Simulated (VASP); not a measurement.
Computed with HSE06 screened hybrid, VASP's PBE PAW potentials (set 64) (plane waves; VASP 6.6.1).

Input for VASP

INCAR:
```
SYSTEM=B31N31
PREC=Normal; ENCUT=400; LREAL=Auto
LASPH=T; ISYM=0; NELECT=247.0
EDIFF=1E-5; NELM=50; NELMIN=4
ALGO=Normal
ISMEAR=0; SIGMA=0.05
GGA=PE; LHFCALC=T; AEXX=0.25
HFSCREEN=0.2; PRECFOCK=Fast
ISPIN=2; MAGMOM=62*0.0484; NUPDOWN=3
ISIF=0
LWAVE=F; LCHARG=F; LORBIT=10
```

POSCAR:
```
B31N31
1
    7.2488848259     0.0000000000     0.0000000000
    0.0000000000     7.2488848259     0.0000000000
    0.0000000000     0.0000000000     7.2488848259
B N
31 31
Direct
  0.4987161188   0.9984723206   0.9985239919
  0.7486600216   0.2509446383   0.9991125687
  0.7487138640   0.9990955314   0.2509379274
  0.9997088024   0.9998600282   0.9999001010
  0.2478440836   0.2485165697   0.9985797629
  0.5001999415   0.4994125679   0.9989387845
  0.7510787381   0.7518008107   0.9985131329
  0.2478589392   0.9985143750   0.2485647441
  0.4841229764   0.2336878400   0.2337408833
  0.7660238900   0.5155731706   0.2336448349
  0.5002029989   0.9988992292   0.4994684622
  0.7658621848   0.2337215582   0.5154317028
  0.7510476404   0.9985452096   0.7517729866
  0.0011480173   0.5008967528   0.9985161469
  0.2500634379   0.7495670001   0.9991216840
  0.0005177935   0.2509415159   0.2509462722
  0.2519466127   0.4997601875   0.2533657376
  0.4998368423   0.7477244782   0.2533704078
  0.0011274563   0.9984634970   0.5009166101
  0.2518659499   0.2532654197   0.4998583572
  0.7463148267   0.7477374186   0.4997955125
  0.2500494230   0.9990356882   0.7496447702
  0.4998021863   0.2532928224   0.7477849472
  0.7462707986   0.4997918541   0.7477297966
  0.0011427201   0.7517947629   0.2485628204
  0.0007049348   0.4994050678   0.4994387159
  0.2515129338   0.7480894317   0.5002887080
  0.0010522981   0.2485156836   0.7517881258
  0.2514417755   0.5002330238   0.7481620083
  0.4993387933   0.7481137701   0.7481083153
  0.0005502583   0.7495293294   0.7495839995
  0.6248447396   0.1262387075   0.1262982727
  0.8733827291   0.3747600122   0.1262592783
  0.8733595197   0.1262347266   0.3748050983
  0.1238289404   0.1252374090   0.1253107672
  0.3769033000   0.3748849028   0.1267649515
  0.6247377717   0.6227615538   0.1267174707
  0.8743807923   0.8757722784   0.1252569140
  0.3768645987   0.1266774798   0.3749234830
  0.8729277418   0.6227610557   0.3748695537
  0.6247061400   0.1267108514   0.6227425012
  0.8728690058   0.3748717737   0.6226993179
  0.8743444624   0.1252520717   0.8757892074
  0.1241096020   0.6256225820   0.1240131700
  0.3739808390   0.8755272897   0.1240321529
  0.1250880055   0.3749587734   0.3750140615
  0.3645238206   0.6351529218   0.3655947140
  0.6246351205   0.8745269694   0.3750394713
  0.1240317989   0.1239397922   0.6256833721
  0.3643591706   0.3654383462   0.6352473925
  0.6340908110   0.6351569000   0.6351368829
  0.8756304760   0.8755403756   0.6256361557
  0.3739604448   0.1239595253   0.8755936707
  0.6245935831   0.3750013015   0.8745098069
  0.8756145939   0.6256199746   0.8755449233
  0.1231490468   0.8764724302   0.3745485953
  0.1244294638   0.6244612060   0.6245429859
  0.3751223862   0.8751674063   0.6245199155
  0.1230969637   0.3744990150   0.8765184444
  0.3751186614   0.6244639229   0.8751924543
  0.6250690412   0.8764544266   0.8764647145
  0.1246501714   0.8749104655   0.8749694817
```

File KPOINTS:
```
Automatic mesh
0
G
  1 1 1
0 0 0
```

POTCAR, in this order: B N (PBE.64 set). Program: vasp_gam. Read from the step before: WAVECAR.

The cell is charged, with a uniform compensating background. Its total moment is held at 3 μB by NUPDOWN, so the energy is that of this spin state, which need not be the ground state. The supercell is sampled at Γ alone, which is coarse: total energies, pressure and levels can be off, energies of defects by several tenths of an eV.

### Question
Predict the energy per atom (σ→0).

### Answer

```yaml
energy per atom (σ→0): -10.163 eV/atom
```

### OSZICAR
```
...
DAV:   4    -0.630127514193E+03    0.41791E-02   -0.82463E-03   728   0.244E-01    0.578E-01
DAV:   5    -0.630125990706E+03    0.15235E-02   -0.11425E-03   728   0.931E-02    0.329E-01
DAV:   6    -0.630125502837E+03    0.48787E-03   -0.43618E-04   702   0.595E-02    0.176E-01
DAV:   7    -0.630125363112E+03    0.13972E-03   -0.99765E-05   702   0.311E-02    0.949E-02
DAV:   8    -0.630125319834E+03    0.43277E-04   -0.27847E-05   499   0.185E-02    0.527E-02
DAV:   9    -0.630125307781E+03    0.12054E-04   -0.12030E-05   419   0.118E-02    0.285E-02
DAV:  10    -0.630125304611E+03    0.31693E-05   -0.30289E-06   419   0.544E-03
   1 F= -.63012530E+03 E0= -.63012530E+03  d E =-.257956E-11  mag=     3.0000
```

The cell is a supercell with a defect, built from BN (zinc blende): vac_B-vac_N, charge +1. The cell's shape comes from a PBE relaxation.
